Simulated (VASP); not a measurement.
Computed with PBE GGA, VASP's PBE PAW potentials (set 64) (plane waves; VASP).

A VASP calculation is set up with these files.

### POSCAR
```
Te2Mo
1
    3.5542023752     0.0000000000     0.0000000000
   -1.7771011876     3.0780293607     0.0000000000
    0.0000000000     0.0000000000    24.9357765021
Te Mo
4 2
Direct
  0.3333330000   0.6666670000   0.0793700000
  0.6666670000   0.3333330000   0.9206300000
  0.6666670000   0.3333330000   0.7763600000
  0.3333330000   0.6666670000   0.2236400000
  0.3333330000   0.6666670000   0.8484600000
  0.6666670000   0.3333330000   0.1515400000
```

KPOINTS:
```
K-points
0
gamma
 9 9 1
0 0 0
```

### INCAR
```
SYSTEM=Te2Mo
PREC=Normal; ENCUT=400; LREAL=.False.
LASPH=.True.
EDIFF=1E-5; NELM=100; NELMIN=4
ALGO=Fast; LMAXMIX=4
ISMEAR=0; SIGMA=0.05
GGA=PE
IBRION=2; NSW=20; ISIF=2
EDIFFG=-0.03
LWAVE=.False.; LCHARG=.False.
```

POTCAR, in this order: Te Mo (PBE.64 set). Program: vasp_std.

What VASP printed:

**OSZICAR**
```
       N       E                     dE             d eps       ncg     rms          rms(c)
DAV:   1     0.197245063786E+03    0.19725E+03   -0.11527E+04   528   0.104E+03
DAV:   2    -0.189298586217E+02   -0.21617E+03   -0.21244E+03   798   0.201E+02
DAV:   3    -0.366411583511E+02   -0.17711E+02   -0.17619E+02   638   0.648E+01
DAV:   4    -0.374722977943E+02   -0.83114E+00   -0.82926E+00   888   0.144E+01
DAV:   5    -0.374854628326E+02   -0.13165E-01   -0.13155E-01   720   0.221E+00    0.215E+01
RMM:   6    -0.365307692459E+02    0.95469E+00   -0.72460E+00   575   0.114E+01    0.829E+00
RMM:   7    -0.362077849207E+02    0.32298E+00   -0.30438E+00   544   0.730E+00    0.564E+00
RMM:   8    -0.360652193403E+02    0.14257E+00   -0.75150E-01   528   0.500E+00    0.841E-01
RMM:   9    -0.360899673521E+02   -0.24748E-01   -0.34329E-01   592   0.213E+00    0.562E-01
RMM:  10    -0.360801139524E+02    0.98534E-02   -0.37222E-02   585   0.902E-01    0.338E-01
RMM:  11    -0.360792124352E+02    0.90152E-03   -0.36172E-02   572   0.817E-01    0.345E-01
RMM:  12    -0.360791349410E+02    0.77494E-04   -0.62384E-03   618   0.370E-01    0.152E-01
RMM:  13    -0.360790761363E+02    0.58805E-04   -0.15670E-03   700   0.135E-01    0.147E-01
RMM:  14    -0.360789005319E+02    0.17560E-03   -0.30612E-04   557   0.672E-02    0.837E-02
RMM:  15    -0.360787603011E+02    0.14023E-03   -0.17102E-03   648   0.145E-01    0.863E-02
RMM:  16    -0.360787986556E+02   -0.38354E-04   -0.21724E-04   584   0.559E-02    0.741E-02
RMM:  17    -0.360788203004E+02   -0.21645E-04   -0.56654E-05   442   0.313E-02    0.592E-02
RMM:  18    -0.360788349875E+02   -0.14687E-04   -0.21204E-04   569   0.460E-02    0.371E-02
RMM:  19    -0.360788487393E+02   -0.13752E-04   -0.29685E-05   358   0.231E-02    0.340E-02
RMM:  20    -0.360788925947E+02   -0.43855E-04   -0.62578E-05   447   0.317E-02    0.160E-02
RMM:  21    -0.360789064432E+02   -0.13849E-04   -0.71016E-06   312   0.153E-02    0.844E-03
RMM:  22    -0.360789171349E+02   -0.10692E-04   -0.11339E-05   315   0.139E-02    0.343E-03
RMM:  23    -0.360789352939E+02   -0.18159E-04   -0.36766E-06   243   0.787E-03    0.217E-03
RMM:  24    -0.360789376558E+02   -0.23619E-05   -0.11380E-06   155   0.501E-03
   1 F= -.36078938E+02 E0= -.36078938E+02  d E =-.360789E+02
       N       E                     dE             d eps       ncg     rms          rms(c)
DAV:   1    -0.360795256880E+02   -0.59039E-03   -0.25215E-02   666   0.753E-01    0.128E-01
RMM:   2    -0.360795811498E+02   -0.55462E-04   -0.98257E-04   528   0.169E-01    0.627E-02
RMM:   3    -0.360795924761E+02   -0.11326E-04   -0.16218E-04   503   0.685E-02    0.454E-02
RMM:   4    -0.360795906612E+02    0.18149E-05   -0.44797E-05   384   0.365E-02
   2 F= -.36079591E+02 E0= -.36079591E+02  d E =-.653005E-03
```

OUTCAR:
```
------------------------ aborting loop because EDIFF is reached ----------------------------------------
  FORCE on cell =-STRESS in cart. coord.  units (eV):
  Direction    XX          YY          ZZ          XY          YZ          ZX
  --------------------------------------------------------------------------------------
  Total       -0.0818076     -0.0818076      0.1966367      0.0000000      0.0000000      0.0000000
  in kB       -0.4804701     -0.4804700      1.1548811      0.0000000      0.0000000      0.0000000
  external PRESSURE =       0.0646470 kB  Pullay stress =       0.0000000 kB
  volume of cell :      272.80
      direct lattice vectors                 reciprocal lattice vectors
     3.554202375  0.000000000  0.000000000     0.281357079  0.162441595  0.000000000
    -1.777101188  3.078029361  0.000000000     0.000000000  0.324883191  0.000000000
     0.000000000  0.000000000 24.935776502     0.000000000  0.000000000  0.040103022
 POSITION                                       TOTAL-FORCE (eV/Angst)
 -----------------------------------------------------------------------------------
     -0.00000      2.05202      1.97589        -0.000000      0.000000     -0.022700
      1.77710      1.02601     22.95989         0.000000     -0.000000      0.022700
      1.77710      1.02601     19.35546         0.000000      0.000000     -0.023196
     -0.00000      2.05202      5.58032         0.000000      0.000000      0.023196
     -0.00000      2.05202     21.15717        -0.000000      0.000000     -0.004994
      1.77710      1.02601      3.77861        -0.000000      0.000000      0.004994
 -----------------------------------------------------------------------------------
    total drift:                               -0.000000     -0.000000      0.000000
  FREE ENERGIE OF THE ION-ELECTRON SYSTEM (eV)
  ---------------------------------------------------
  free  energy   TOTEN  =       -36.0795906612 eV

  energy  without entropy=      -36.0795906612  energy(sigma->0) =      -36.07959066

 reached required accuracy - stopping structural energy minimisation
```
(Selected blocks of OUTCAR.)

File CONTCAR:
```
Te2Mo
   1.00000000000000
     3.5542023752000000    0.0000000000000000    0.0000000000000000
    -1.7771011876000000    3.0780293607000000    0.0000000000000000
     0.0000000000000000    0.0000000000000000   24.9357765021000013
  Te              Mo
     4     2
Direct
     0.3333330000000032    0.6666669999999968    0.0792391214635875
     0.6666669999999968    0.3333330000000032    0.9207608785364125
     0.6666669999999968    0.3333330000000032    0.7762123656978057
     0.3333330000000032    0.6666669999999968    0.2237876343021943
     0.3333330000000032    0.6666669999999968    0.8484663206422460
     0.6666669999999968    0.3333330000000032    0.1515336793577540
```

The cell is a sheet with vacuum, built from a database entry that may be metastable or hypothetical.
